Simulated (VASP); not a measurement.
A VASP calculation is set up with these files.

File KPOINTS:
```
Automatic mesh
0
Gamma
6 6 6
0 0 0
```

### INCAR
```
SYSTEM = CdSe
PREC = Accurate
ENCUT = 400
EDIFF = 1E-6
NELM = 100
ALGO = Normal
LREAL = .FALSE.
LASPH = .TRUE.
ISMEAR = 0
SIGMA = 0.05
GGA = PE
LMAXMIX = 4
LWAVE = .FALSE.
LCHARG = .FALSE.
ISIF = 2
IBRION = 2
NSW = 2
EDIFFG = -0.01
```

POSCAR:
```
CdSe
1
    0.0000000000     3.0250000000     3.0250000000
    3.0250000000     0.0000000000     3.0250000000
    3.0250000000     3.0250000000     0.0000000000
Cd Se
1 1
Direct
 -0.0115702479   0.0115702479   0.0280991736
  0.2500000000   0.2500000000   0.2500000000
```

POTCAR, in this order: Cd Se (PBE.64 set). Program: vasp_std.

**Question.** What happens when VASP runs on this input?

**Answer.** There is a fault: NSW is too small for the relaxation to finish. The run did not converge; its last values are not results. Against the sound run, the energy per atom (σ→0) increases by 0.005 eV/atom; the pressure rises by 0.09 GPa; the band gap drops by 0.02 eV.

### standard output
```
 POSCAR found type information on POSCAR CdSe
 POSCAR found :  2 types and       2 ions
 Reading from existing POTCAR
 Reading from existing POTCAR
 LDA part: xc-table for (Slater+PW92), standard interpolation
 POSCAR, INCAR and KPOINTS ok, starting setup
 WAVECAR not read
 entering main loop
       N       E                     dE             d eps       ncg     rms          rms(c)
DAV:   1     0.931284663866E+02    0.93128E+02   -0.77516E+03  2944   0.101E+03
DAV:   2    -0.205542487298E+01   -0.95184E+02   -0.91716E+02  3432   0.268E+02
DAV:   3    -0.575935888905E+01   -0.37039E+01   -0.36970E+01  3332   0.554E+01
DAV:   4    -0.577623628879E+01   -0.16877E-01   -0.16876E-01  3342   0.371E+00
DAV:   5    -0.577634084040E+01   -0.10455E-03   -0.10455E-03  3307   0.263E-01    0.690E+00
DAV:   6    -0.541629583557E+01    0.36005E+00   -0.67288E-01  4039   0.111E+01    0.529E+00
DAV:   7    -0.539280815958E+01    0.23488E-01   -0.17758E-01  3287   0.324E+00    0.221E+00
DAV:   8    -0.539352018269E+01   -0.71202E-03   -0.17182E-02  3062   0.197E+00    0.260E-01
DAV:   9    -0.539361514750E+01   -0.94965E-04   -0.22162E-03  3392   0.733E-01    0.576E-02
DAV:  10    -0.539368235799E+01   -0.67210E-04   -0.24742E-04  3037   0.236E-01    0.459E-02
DAV:  11    -0.539372684931E+01   -0.44491E-04   -0.76358E-05  2962   0.691E-02    0.133E-02
DAV:  12    -0.539372652579E+01    0.32352E-06   -0.64578E-06  3627   0.396E-02
   1 F= -.53937265E+01 E0= -.53937265E+01  d E =-.539373E+01
 bond charge predicted
       N       E                     dE             d eps       ncg     rms          rms(c)
DAV:   1    -0.542004833398E+01   -0.26321E-01   -0.13296E+01  2922   0.284E+01    0.631E-01
DAV:   2    -0.542942418404E+01   -0.93759E-02   -0.10622E-01  3397   0.295E+00    0.265E-01
DAV:   3    -0.542932445591E+01    0.99728E-04   -0.74787E-04  3232   0.281E-01    0.159E-01
DAV:   4    -0.542928151597E+01    0.42940E-04   -0.23120E-04  3297   0.114E-01    0.262E-02
DAV:   5    -0.542928658672E+01   -0.50707E-05   -0.23622E-05  2992   0.365E-02    0.105E-02
DAV:   6    -0.542928666748E+01   -0.80758E-07   -0.15422E-06  2608   0.890E-03
   2 F= -.54292867E+01 E0= -.54292867E+01  d E =-.355601E-01
 trial-energy change:   -0.035560  1 .order   -0.035781   -0.049855   -0.021707
```

OUTCAR:
```
------------------------ aborting loop because EDIFF is reached ----------------------------------------
  FORCE on cell =-STRESS in cart. coord.  units (eV):
  Direction    XX          YY          ZZ          XY          YZ          ZX
  --------------------------------------------------------------------------------------
  Total        1.3066833      1.3346324      1.3384908     -0.0641460      0.4385385      0.1626765
  in kB       37.8159301     38.6247894     38.7364529     -1.8564093     12.6914769      4.7079223
  external PRESSURE =      38.3923908 kB  Pullay stress =       0.0000000 kB
  volume of cell :       55.36
      direct lattice vectors                 reciprocal lattice vectors
     0.000000000  3.025000000  3.025000000    -0.165289256  0.165289256  0.165289256
     3.025000000  0.000000000  3.025000000     0.165289256 -0.165289256  0.165289256
     3.025000000  3.025000000  0.000000000     0.165289256  0.165289256 -0.165289256
  FREE ENERGIE OF THE ION-ELECTRON SYSTEM (eV)
  ---------------------------------------------------
  free  energy   TOTEN  =        -5.4292866675 eV

  energy  without entropy=       -5.4292866675  energy(sigma->0) =       -5.42928667
```
(Selected blocks of OUTCAR.)

To mend it, set NSW = 40.

The mended run (PBE GGA, plane waves, VASP's PBE PAW potentials (set 64)) converges, and its OSZICAR ends with
```
   6 F= -.54396346E+01 E0= -.54396346E+01  d E =-.272193E-04
```

The compound is CdSe in the zinc blende structure, whereas wurtzite is the usual form. In the starting cell atoms are displaced from their ideal sites.
